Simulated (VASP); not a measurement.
Input:

```yaml
crystal:
  lattice:
    - [0.00000, 2.88674, 2.88674]
    - [2.88674, 0.00000, 2.88674]
    - [2.88674, 2.88674, 0.00000]
  atoms:
    - { symbol: Ag, position: [0.00000, 0.00000, 0.00000] }
    - { symbol: Br, position: [0.50000, 0.50000, 0.50000] }
```

The numbers are results of r2SCAN meta-GGA, VASP's PBE PAW potentials (set 64) (plane waves; VASP), not measurements. Numerical set-up: 400 eV cut-off, 9×9×9 Γ-centred mesh, tetrahedra with Blöchl corrections, potentials Ag Br.

Give the energies of bands 2 to 11 at the high-symmetry points, in eV from the valence-band maximum.

| band | Γ | X | U | L | W |
|---|---|---|---|---|---|
| 2 | -2.71 | -4.25 | -4.15 | -5.19 | -4.17 |
| 3 | -2.71 | -2.96 | -4.10 | -4.15 | -3.91 |
| 4 | -2.71 | -2.84 | -3.76 | -4.15 | -3.91 |
| 5 | -2.70 | -2.84 | -2.56 | -2.42 | -2.32 |
| 6 | -2.70 | -2.55 | -2.37 | -2.42 | -2.29 |
| 7 | -1.97 | -2.32 | -2.16 | -2.08 | -2.23 |
| 8 | -1.97 | -2.32 | -1.93 | 0.00 | -2.23 |
| 9 | -1.97 | -2.20 | -1.17 | 0.00 | -1.42 |
| 10 | 1.24 | 2.18 | 3.51 | 4.29 | 4.26 |
| 11 | 10.42 | 7.44 | 7.30 | 7.12 | 7.83 |

The gap is indirect, 1.24 eV, from the valence maximum at L to the conduction minimum at Γ.

The structure was generated: AgBr was put into the rock salt type (Fm-3m), which need not be its known phase. It was relaxed first.
